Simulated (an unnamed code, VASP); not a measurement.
**Cross-check of WSe2 (2H-WSe2 bilayer, 3R (AB)) between VASP and the unnamed code**

One calculation is typed for both programs; each brings its own data sets. How far apart do they land? The cell is taken from a series of runs on this material, whose earlier steps may have relaxed, scaled, displaced or heated it; both programs get it as it stands.

Program: the unnamed code. Level of theory: plane waves, with VASP 6.6.1 beside it; PBE with D3(BJ). Results are calculated unless marked as measured.

## 1. Set-up

The cell holds 6 atoms: 4 Se and 2 W. Cell: a = 3.284 Å, b = 3.284 Å, c = 27.766 Å, α = 90.0°, β = 90.0°, γ = 120.0°. Vacuum lies along c.

## 2. VASP: single point, PBE with D3(BJ)

With cell and atoms fixed, the geometry can't cause a difference; cores, projectors, grids and the points listed under the comparison can.

Lines of VASP's logs that name or quote its potential files are left out.

File INCAR:

```
SYSTEM = WSe2
PREC = Accurate
ENCUT = 520
EDIFF = 1E-06
NELM = 120
ISMEAR = -1
SIGMA = 0.02585
LREAL = .FALSE.
ALGO = Normal
GGA = PE
IVDW = 12
NBANDS = 24
LASPH = .TRUE.
LORBIT = 11
LWAVE = .FALSE.
LCHARG = .FALSE.
ISIF = 2
LDIPOL = .TRUE.
IDIPOL = 3
DIPOL = 0.5 0.5 0.5
LVHAR = .TRUE.
GGA_COMPAT = .FALSE.
EFERMI = MIDGAP
NELMDL = -8
KPAR = 2
```

File POSCAR:

```
WSe2
1.0
    3.2844635717      0.0000000000      0.0000000000
   -1.6422317858      2.8444288909      0.0000000000
    0.0000000000      0.0000000000     27.7663491353
Se W
4 2
Direct
    0.3333333333      0.6666666667      0.3241333586
    0.3333333333      0.6666666667      0.4453823457
    0.6666666667      0.3333333333      0.5545866700
    0.6666666667      0.3333333333      0.6758666414
    0.0000000000      0.0000000000      0.3848192321
    0.3333333333      0.6666666667      0.6152128198
```

File KPOINTS:

```
Automatic mesh
0
Gamma
18 18 1
0 0 0
```

The projector-augmented-wave data sets are Se and W (PBE family, release 64).

Command:

```
$ mpirun -np 2 vasp_std
```

Numbers of over 12 decimals in the logs are rounded to 6 here.

The program printed:

```text
[banner, memory and clock lines left out]
running    2 mpi-ranks, on    1 nodes
 distrk:  each k-point on    1 cores,    2 groups
 distr:  one band on    1 cores,    1 groups

 POSCAR found type information on POSCAR SeW
 POSCAR found :  2 types and       6 ions
 LDA part: xc-table for (Slater+PW92), standard interpolation
 POSCAR, INCAR and KPOINTS ok, starting setup
 FFT: planning ... GRIDC
 FFT: planning ... GRID_SOFT
 FFT: planning ... GRID
 WAVECAR not read
 entering main loop
       N       E                     dE             d eps       ncg     rms          rms(c)
DAV:   1     0.250430293347E+03    0.25043E+03   -0.13520E+04  1776   0.118E+03
DAV:   2    -0.183212760711E+02   -0.26875E+03   -0.26164E+03  2736   0.231E+02
DAV:   3    -0.446422504891E+02   -0.26321E+02   -0.26154E+02  2328   0.790E+01
DAV:   4    -0.452963714687E+02   -0.65412E+00   -0.65169E+00  2480   0.144E+01
DAV:   5    -0.453146609969E+02   -0.18290E-01   -0.18280E-01  2408   0.218E+00
DAV:   6    -0.453153488524E+02   -0.68786E-03   -0.68760E-03  2576   0.404E-01
DAV:   7    -0.453153760777E+02   -0.27225E-04   -0.27223E-04  2560   0.683E-02
DAV:   8    -0.453153765407E+02   -0.46301E-06   -0.46294E-06  2040   0.697E-03    0.310E+01
DAV:   9    -0.437285758047E+02    0.15868E+01   -0.82948E+00  2576   0.137E+01    0.121E+01
DAV:  10    -0.434904574301E+02    0.23812E+00   -0.46415E+00  2376   0.110E+01    0.767E+00
DAV:  11    -0.432703089969E+02    0.22015E+00   -0.70209E-01  2416   0.504E+00    0.689E-01
DAV:  12    -0.432688173626E+02    0.14916E-02   -0.78397E-02  2368   0.144E+00    0.348E-01
DAV:  13    -0.432671083029E+02    0.17091E-02   -0.82218E-03  2456   0.520E-01    0.258E-01
DAV:  14    -0.432668209619E+02    0.28734E-03   -0.10401E-03  2256   0.182E-01    0.106E-01
[...]
DAV:  19    -0.432669375758E+02   -0.10631E-03   -0.61169E-06  2008   0.963E-03    0.444E-03
DAV:  20    -0.432669901088E+02   -0.52533E-04   -0.42225E-06  1936   0.757E-03    0.426E-03
DAV:  21    -0.432670041430E+02   -0.14034E-04   -0.72209E-07  1552   0.342E-03    0.209E-03
DAV:  22    -0.432670172647E+02   -0.13122E-04   -0.62358E-07  1576   0.251E-03    0.139E-03
DAV:  23    -0.432670190585E+02   -0.17938E-05   -0.44576E-07  1520   0.155E-03    0.834E-04
DAV:  24    -0.432670242908E+02   -0.52323E-05   -0.19400E-07  1344   0.150E-03    0.590E-04
DAV:  25    -0.432670287353E+02   -0.44446E-05   -0.22773E-07  1456   0.127E-03    0.124E-03
DAV:  26    -0.432670292542E+02   -0.51882E-06   -0.11922E-08  1072   0.466E-04
   1 F= -.45687256E+02 E0= -.45687256E+02  d E =-.623639E-12
```

Parts of OUTCAR (step 2):

```text
ion  position               nearest neighbor table
   1  0.333  0.667  0.324-   5 2.54   5 2.54   5 2.54
   2  0.333  0.667  0.445-   5 2.53   5 2.53   5 2.53
   3  0.667  0.333  0.555-   6 2.54   6 2.54   6 2.54
   4  0.667  0.333  0.676-   6 2.54   6 2.54   6 2.54
   5  0.000  0.000  0.385-   2 2.53   2 2.53   2 2.53   1 2.54   1 2.54   1 2.54
   6  0.333  0.667  0.615-   3 2.54   3 2.54   3 2.54   4 2.54   4 2.54   4 2.54

  LATTYP: Found a hexagonal cell.
 ALAT       =     3.2844635717
 C/A-ratio  =     8.4538459718

 Subroutine GETGRP returns: Found  6 space group operations
 (whereof  6 operations were pure point group operations)

The static configuration has the point symmetry C_3v.

 Found     37 irreducible k-points:

   k-points           NKPTS =     37   k-points in BZ     NKDIM =     37   number of bands    NBANDS=     24

   dimension x,y,z NGX =    24 NGY =   24 NGZ =  210
   dimension x,y,z NGXF=    48 NGYF=   48 NGZF=  420

   ENCUT  =  520.0 eV  38.22 Ry    6.18 a.u.   6.11  6.11 51.63*2*pi/ulx,y,z

   NELECT =      36.0000    total number of electrons

 k-points in reciprocal lattice and weights: Automatic mesh
   0.00000000  0.00000000  0.00000000       0.003
   0.05555556  0.00000000  0.00000000       0.019
   0.11111111  0.00000000  0.00000000       0.019
   0.16666667 -0.00000000  0.00000000       0.019
   0.22222222  0.00000000  0.00000000       0.019
   0.27777778 -0.00000000  0.00000000       0.019
   0.33333333 -0.00000000  0.00000000       0.019
   0.38888889 -0.00000000  0.00000000       0.019
   0.44444444  0.00000000  0.00000000       0.019
[...]
0.33333333  0.27777778  0.00000000       0.037
   0.33333333  0.33333333  0.00000000       0.006

 dipolmoment           0.000000      0.000000     -0.003631 electrons x Angstroem

 average (electrostatic) potential at core
       1 -58.5614       2 -58.5902       3 -58.6548       4 -58.6331       5 -46.0458
       6 -46.1127

 E-fermi :   0.4653

 k-point     1 :       0.0000    0.0000    0.0000
  band No.  band energies     occupation
    ...
     14      -1.5553      2.00000
     15      -1.4862      2.00000
     16      -1.4862      2.00000
     17      -0.9504      2.00000
     18      -0.1888      2.00000
     19       2.5724      0.00000
     20       2.5724      0.00000
     21       2.6697      0.00000
     22       2.6697      0.00000
     23       2.7702      0.00000
    ...

 k-point     2 :       0.0556    0.0000    0.0000
  band No.  band energies     occupation
    ...
     14      -1.5682      2.00000
     15      -1.5414      2.00000
     16      -1.4298      2.00000
     17      -0.9463      2.00000
     18      -0.2402      2.00000
     19       2.4737      0.00000
     20       2.5246      0.00000
     21       2.5889      0.00000
     22       2.6054      0.00000
     23       2.6412      0.00000
    ...

 k-point     3 :       0.1111    0.0000    0.0000
  band No.  band energies     occupation
    ...
     14      -1.7859      2.00000
     15      -1.6328      2.00000
     16      -1.3781      2.00000
     17      -0.9597      2.00000
     18      -0.4171      2.00000
     19       2.0846      0.00000
     20       2.2159      0.00000
     21       2.3048      0.00000
     22       2.4402      0.00000
     23       2.4711      0.00000
    ...

 Edisp (eV)   -2.42023

  Total      -0.33310    -0.33310    -0.34753    -0.00000    -0.00000     0.00000
  in kB      -2.05734    -2.05734    -2.14649    -0.00000    -0.00000     0.00000
  external pressure =       -2.09 kB  Pullay stress =        0.00 kB

  energy-cutoff  :      520.00
  volume of cell :      259.40
      direct lattice vectors                 reciprocal lattice vectors
     3.284463572  0.000000000  0.000000000     0.304463721  0.175782211  0.000000000
    -1.642231786  2.844428891  0.000000000     0.000000000  0.351564422  0.000000000
     0.000000000  0.000000000 27.766349135     0.000000000  0.000000000  0.036014818

 POSITION                                       TOTAL-FORCE (eV/Angst)
 -----------------------------------------------------------------------------------
     -0.00000      1.89629      9.00000         0.000000      0.000000      0.046758
     -0.00000      1.89629     12.36664        -0.000000      0.000000     -0.045419
      1.64223      0.94814     15.39885        -0.000000     -0.000000      0.045494
      1.64223      0.94814     18.76635        -0.000000      0.000000     -0.046960
      0.00000      0.00000     10.68503        -0.000000      0.000000     -0.000575
     -0.00000      1.89629     17.08221        -0.000000     -0.000000      0.000702
 -----------------------------------------------------------------------------------
    total drift:                                0.000000     -0.000000     -0.000650

  FREE ENERGIE OF THE ION-ELECTRON SYSTEM (eV)
  ---------------------------------------------------
  free  energy   TOTEN  =       -45.6872560161 eV

  energy  without entropy=      -45.6872560161  energy(sigma->0) =      -45.68725602

 vacuum level on the upper side and lower side of the slab         4.692         4.763

 total charge
# of ion       s       p       d       tot
------------------------------------------
    1        1.475   2.350   0.068   3.893
    2        1.477   2.351   0.070   3.899
    3        1.478   2.348   0.070   3.896
    4        1.475   2.350   0.068   3.893
    5        0.536   0.620   4.180   5.337
    6        0.537   0.620   4.179   5.336
--------------------------------------------------
tot          6.978  10.640   8.636  26.253

[... 3 further parts left out ...]
```

This run has no spin polarisation, so a moment on W, if there is one, isn't seen. The data set W keeps the semicore shell frozen, which is cheaper and a little less accurate.

## 3. The unnamed code: single point, PBE with D3(BJ)

The unnamed code runs on its default PAW (the set named soft_2) files.

The same cell, functional, mesh and smearing now go to the unnamed code, which takes its cutoff from its data sets.

File input.yaml:

```yaml
crystal:
  lattice:
    - [3.2844635717, 0.0, 0.0]
    - [-1.6422317858, 2.8444288909, 0.0]
    - [0.0, 0.0, 27.7663491353]
  atoms:
    - { symbol: Se, position: [0.3333333333, 0.6666666667, 0.3241333586] }
    - { symbol: W, position: [0.0, 0.0, 0.3848192321] }
    - { symbol: Se, position: [0.3333333333, 0.6666666667, 0.4453823457] }
    - { symbol: Se, position: [0.6666666667, 0.3333333333, 0.55458667] }
    - { symbol: W, position: [0.3333333333, 0.6666666667, 0.6152128198] }
    - { symbol: Se, position: [0.6666666667, 0.3333333333, 0.6758666414] }
kpoints:
  mp_grid: { grid: [18, 18, 1] }
  band_path:
    path: [[0, 0, 0], [0.5, 0, 0], [0.33333333, 0.33333333, 0], [0, 0, 0]]
    npoints: 16
hamiltonian:
  xc: pbe
  dispersion: d3bj
scf:
  occupations: { method: fermi_dirac, width: 0.02585 }
  convergence: { dr2_threshold: 1.0e-10 }
efield:
  axis: 3
  dipole_correction: true
  ramp_position: 0.97
  ramp_width: 0.06
  amplitude: 0
output:
  dos: { projected: true, e_range: [-6, 5] }
  write_potential: true
  write_density: true
  volumetric_format: npy
  elf: true
```

Command:

```
$ dft run input.yaml --threads 4 --pin off --max-ram 8192MiB --backend cpu --events-out ev --progress --plain --runs-dir out
```

The program printed:

```text
Engine: dft, aarch64-unknown-linux-gnu
Pseudopotentials: kind: paw
Pseudopotential: Se, paw, valence charge 16, recommended cutoff 420 eV (normal), Se.paw
Pseudopotential: W, paw, valence charge 14, recommended cutoff 420 eV (normal), W.paw
Functional definition: PBE
  parameter kappa = 0.804
  parameter beta = 0.066725
  exchange = pbe_x(kappa = kappa, mu = beta*pi^2/3)
  correlation = pbe_c(beta = beta)
Crystal: 6 atoms, lattice volume = 259.405 Å³
Basis set: ecut = 420 eV, 5181 PW (Γ)
Bands: 56, of which v1, the nominal top of the filled ones, is band 46 counted from 1 (45 counted from 0)
Symmetry: 6 space group operations
Space group: P3m1 (ITA 156), of the structure as read, at distance tolerance 6.4e-5 Å
k-points: 37 of 324 (time reversal used)
Non-local potential: Se, projectors of the file, l = 0: 2, l = 1: 2, l = 2: 3, l = 3: 1
Non-local potential: W, projectors of the file, l = 0: 3, l = 1: 2, l = 2: 2, l = 3: 1
PAW form: soft (Blöchl's): semilocal exchange-correlation on the pseudo side does not see the compensation charge
PAW one-centre angular grid: Se, 590 points (default); XC on 64 Gauss nodes
PAW one-centre angular grid: W, 590 points (default); XC on 64 Gauss nodes
Initial density: superposition of atomic densities (neutral atoms: chi_scale 0, normalization atom), corrected by the library's trained network
Initial wavefunctions: pseudopotential atomic-orbital guess
Functional: x = pbe(κ = 0.804, μ = 0.219515), c = pbe(β = 0.066725)
SCF iter   1: F=—  HF=-42651.640171 eV  |F-HF|=—  |Δ(HF+E_count)|=         —  Δρ=3.25e-3  dr2=4.60e-2  ethr=1.77e-3  p=-0.001 e·Å  D=-7.29e-4 V/Å  ΔV_dip=0.02 eV  dr2_dipole=4.17e-4  V_vac-E_F(+/−)=4.22/4.20 eV  ⟨swp⟩=9.0  Hψ=8423  notcnv=0  defer=6
efield: sawtooth ramp at fractional position 0.9700 (set: `efield.ramp_position`, or a place that a band, a saddle search or an elastic batch's reference lends), width 0.0600; the density the first Hamiltonian is built on has a dipole p = -0.001 e·Å; the dipole correction subtracts the counter field D = -7.29e-4 V/Å, which shifts the + side's vacuum level by +0.02 eV against the − side's; the planar-averaged density in the ramp window peaks in size at 1.3e-5 e/Å³
preconditioner: auto → Resta (q_TF=auto, 2.295 Å⁻¹)  ε∞=3.4  [insulator: Δε(μ)=1.293 eV  Ē_g=8.852 eV  σ=0.026 eV  W_gap=1.00  n_scr=50 (ndim 8)  ℏωp=13.8 eV  f_vac=0.534  D(μ)=0.00/eV (n_scr^D=0)  ε∞_Penn≈3.4  vacuum switching on, ρ_ref=5.7e-3 e/Å³]
SCF iter   2: F=—  HF=-42651.646349 eV  |F-HF|=—  |Δ(HF+E_count)|=   6.18e-3  Δρ=1.98e-3  dr2=3.20e-2  ethr=5.01e-5  p=0.004 e·Å  D=2.80e-3 V/Å  ΔV_dip=-0.08 eV  dr2_dipole=1.30e-4  V_vac-E_F(+/−)=4.33/4.41 eV  ⟨swp⟩=2.9  Hψ=3432  notcnv=0  defer=114
SCF iter   3: F=—  HF=-42651.645255 eV  |F-HF|=—  |Δ(HF+E_count)|=   1.09e-3  Δρ=1.39e-3  dr2=2.02e-3  ethr=3.48e-5  p=0.002 e·Å  D=1.56e-3 V/Å  ΔV_dip=-0.04 eV  dr2_dipole=2.14e-5  V_vac-E_F(+/−)=4.26/4.30 eV  ⟨swp⟩=2.0  Hψ=2494  notcnv=0  defer=114
SCF iter   4: F=—  HF=-42651.647988 eV  |F-HF|=—  |Δ(HF+E_count)|=   2.73e-3  Δρ=2.16e-4  dr2=1.20e-4  ethr=2.20e-6  p=0.004 e·Å  D=2.72e-3 V/Å  ΔV_dip=-0.08 eV  dr2_dipole=9.63e-6  V_vac-E_F(+/−)=4.24/4.32 eV  ⟨swp⟩=2.2  Hψ=2946  notcnv=0  defer=114
SCF iter   5: F=—  HF=-42651.648029 eV  |F-HF|=—  |Δ(HF+E_count)|=   4.13e-5  Δρ=6.51e-5  dr2=2.62e-5  ethr=1.30e-7  p=0.003 e·Å  D=2.32e-3 V/Å  ΔV_dip=-0.06 eV  dr2_dipole=5.37e-6  V_vac-E_F(+/−)=4.25/4.31 eV  ⟨swp⟩=2.9  Hψ=3208  notcnv=0  defer=114
SCF iter   6: F=—  HF=-42651.648028 eV  |F-HF|=—  |Δ(HF+E_count)|=   1.25e-6  Δρ=2.88e-5  dr2=4.12e-6  ethr=2.85e-8  p=0.004 e·Å  D=2.60e-3 V/Å  ΔV_dip=-0.07 eV  dr2_dipole=6.97e-7  V_vac-E_F(+/−)=4.24/4.31 eV  ⟨swp⟩=2.0  Hψ=2378  notcnv=0  defer=114
SCF iter   7: F=—  HF=-42651.648031 eV  |F-HF|=—  |Δ(HF+E_count)|=   2.80e-6  Δρ=1.69e-5  dr2=2.73e-6  ethr=4.48e-9  p=0.004 e·Å  D=2.46e-3 V/Å  ΔV_dip=-0.07 eV  dr2_dipole=5.94e-7  V_vac-E_F(+/−)=4.24/4.31 eV  ⟨swp⟩=2.1  Hψ=2531  notcnv=0  defer=114
SCF iter   8: F=—  HF=-42651.648031 eV  |F-HF|=—  |Δ(HF+E_count)|=   2.25e-7  Δρ=7.12e-6  dr2=2.00e-7  ethr=2.97e-9  p=0.004 e·Å  D=2.52e-3 V/Å  ΔV_dip=-0.07 eV  dr2_dipole=1.45e-10  V_vac-E_F(+/−)=4.24/4.31 eV  ⟨swp⟩=2.0  Hψ=2306  notcnv=0  defer=114
SCF iter   9: F=—  HF=-42651.648031 eV  |F-HF|=—  |Δ(HF+E_count)|=   1.90e-7  Δρ=2.46e-6  dr2=2.28e-8  ethr=2.17e-10  p=0.004 e·Å  D=2.52e-3 V/Å  ΔV_dip=-0.07 eV  dr2_dipole=1.32e-10  V_vac-E_F(+/−)=4.24/4.31 eV  ⟨swp⟩=2.0  Hψ=2885  notcnv=0  defer=114
SCF iter  10: F=—  HF=-42651.648031 eV  |F-HF|=—  |Δ(HF+E_count)|=   2.59e-8  Δρ=1.15e-6  dr2=9.70e-9  ethr=2.47e-11  p=0.004 e·Å  D=2.52e-3 V/Å  ΔV_dip=-0.07 eV  dr2_dipole=3.01e-11  V_vac-E_F(+/−)=4.24/4.31 eV  ⟨swp⟩=2.0  Hψ=3131  notcnv=0  defer=114
SCF iter  11: F=—  HF=-42651.648031 eV  |F-HF|=—  |Δ(HF+E_count)|=  3.35e-10  Δρ=6.34e-7  dr2=2.94e-9  ethr=1.05e-11  p=0.004 e·Å  D=2.52e-3 V/Å  ΔV_dip=-0.07 eV  dr2_dipole=6.87e-12  V_vac-E_F(+/−)=4.24/4.31 eV  ⟨swp⟩=2.1  Hψ=2471  notcnv=0  defer=114
SCF iter  12: F=—  HF=-42651.648031 eV  |F-HF|=—  |Δ(HF+E_count)|=  2.11e-10  Δρ=2.07e-7  dr2=2.84e-10  ethr=3.19e-12  p=0.004 e·Å  D=2.52e-3 V/Å  ΔV_dip=-0.07 eV  dr2_dipole=1.27e-12  V_vac-E_F(+/−)=4.24/4.31 eV  ⟨swp⟩=2.1  Hψ=2380  notcnv=0  defer=114
SCF iter  13: F=-42651.648031 eV  HF=-42651.648031 eV  |F-HF|=7.28e-12  |Δ(HF+E_count)|=  1.16e-10  Δρ=9.25e-8  dr2=4.80e-11  ethr=1.00e-12  p=0.004 e·Å  D=2.52e-3 V/Å  ΔV_dip=-0.07 eV  dr2_dipole=7.21e-13  V_vac-E_F(+/−)=4.24/4.31 eV  ⟨swp⟩=11.6  Hψ=6106  notcnv=0
SCF 1 converged in 13 iterations: F = -42651.648031 eV  dr2 = 4.80e-11
  greatest PAW one-centre occupation: 1.000 electrons in one spin orbital (limit 2), on the Se atom at site 3 (counted from 0), in its partial waves of l = 2
NSCF: frozen V_eff on 49 k-points
efield: sawtooth ramp at fractional position 0.9700 (kept from the solve that this one continues, or follows in the run), width 0.0600; the density the first Hamiltonian is built on has a dipole p = 0.004 e·Å; the dipole correction subtracts the counter field D = 2.52e-3 V/Å, which shifts the + side's vacuum level by -0.07 eV against the − side's; the planar-averaged density in the ramp window peaks in size at 1.2e-5 e/Å³
WARN: The output density's exchange-correlation potential varies sharply where the density is thin. Do not read a vacuum level from v_tot or v_xc, or from such a field of the output density. On a cell that repeats whose density bears no net charge and no dipole along the vacuum's axis use v_es (v_loc + v_h of the components); under efield.dipole_correction with no amplitude use v_es + v_field, which holds any externa [...]
SCF converged after 13 iterations
Free energy (F): -42651.648031 eV
Harris-Foulkes:  -42651.648031 eV  (|F-HF|=7.28e-12)
Internal energy: -42651.648031 eV  (E = F + TS)
E sigma→0 (E₀):  -42651.648031 eV
Fermi energy:    4.034844 eV
Dipole field:    D = 0.002518 V/Å  (p = 0.003609 e·Å, saw-weighted, corrected)
Work function:   Φ+ = 4.2383 eV   Φ− = 4.3082 eV
Levels:          The Fermi level and band energies are counted from a zero that moves with the ramp; work functions are not
--- Per-component energies (eV) ---
  E_band       = -2548.260697
  E_kinetic    = 1378.836946
  E_local      = -130416.496985  (includes V_loc(G=0)·N_el)
  E_nonlocal   = -2379.776269
  E_hartree    = 64559.206787
  E_xc         = -952.900203
  E_vxc        = -873.330223  (∫ρ·V_xc dr)
  E_paw        = -24771.103984  (= ΣΔE_a)
  E_vpaw       = 624.096524  (= ΣTr[D̂ρ^β])
  E_aug_tail   = -0.002504  (compensation charges beyond the density's cutoff)
  E_efield     = 0.000005  (sawtooth field / dipole correction)
  E_vefield    = 0.000012  (∫n·V_field dr)
  E_ewald      = 49933.008746
  E_disp       = -2.420570  (pairwise vdW)
  E_smearing   = -0.000000  (= −TS)
  E_closure    = -0.000000  (closes the sum)
  Σ components = -42651.648031   (vs F -42651.648031, Δ=0.00e0)
--- Band table (eV; the first three rows and the last of 37) ---
  k-point 0: bands = [... 42 lower, 2.1018, 2.1018, 2.6445, 3.4042, 6.1555, 6.1555, 6.2514, 6.2514, ... 6 higher]
  k-point 1: bands = [... 42 lower, 2.0454, 2.1544, 2.6484, 3.3524, 6.0592, 6.1082, 6.1722, 6.1887, ... 6 higher]
  k-point 2: bands = [... 42 lower, 1.9511, 2.2017, 2.6348, 3.1747, 5.6702, 5.8042, 5.8952, 6.0293, ... 6 higher]
  k-point 36: bands = [... 42 lower, 0.7671, 0.9021, 3.2033, 3.2846, 4.8854, 4.9493, 5.9121, 5.9541, ... 6 higher]
```

Wall time 33 s (4 threads of Arm Neoverse V1, shared host); peak memory 0.98 GiB.

In the SCF lines HF is the Harris–Foulkes energy and dr2 the Hartree energy of the density residual, in eV; the loop may stop once dr2 is under the threshold and the program's other checks hold. Hψ counts applications of the Hamiltonian.

## 4. Differences

Known differences besides the potentials themselves: the data sets hold 92 valence electrons in the unnamed code (on its default PAW (the set named soft_2) files) and 36 in VASP; the cutoff is 420 eV in the unnamed code and 520 eV in VASP. Total energies have different zeros and are not compared.

Both answers:

```csv
quantity,unnamed code,VASP,difference
gap on the k mesh (eV),1.309,1.308,+0.001
```

A gap on the mesh is an upper bound, since the band edges may lie between its points; neither run holds spin-orbit coupling, which can move the band edges of a compound of W. Where the cell holds vacuum, a pressure given here is an average over it and none of the material.

## 5. Results

```json
{
  "difference in gap on the k mesh (single point, PBE with D3(BJ))": "8.6e-4 eV"
}
```

In words: The difference in gap on the k mesh is 8.6e-4 eV (single point, PBE with D3(BJ)), within the 0.08 eV picked in this series as the mark of a large difference. The data sets hold unlike numbers of valence electrons (92 in the unnamed code and 36 in VASP), so part of the differences may come from the potentials. How closely two codes agree says nothing of how well the functional describes the real material.

[Lines on the potential files, build, host, timing and source positions are cut from VASP's logs without a mark.]

[Logs are printed without paths, hosts, clocks, repeated set-up lines and the standing remarks that a program may print on its own settings, such as how far it seeks lower states.]

[Hosts, paths, dates, database ids (printed as entryN), source tags and the programs' standing remarks are cut or masked in the printed files.]

[VASP runs that did not converge can be left out without a line of their own.]
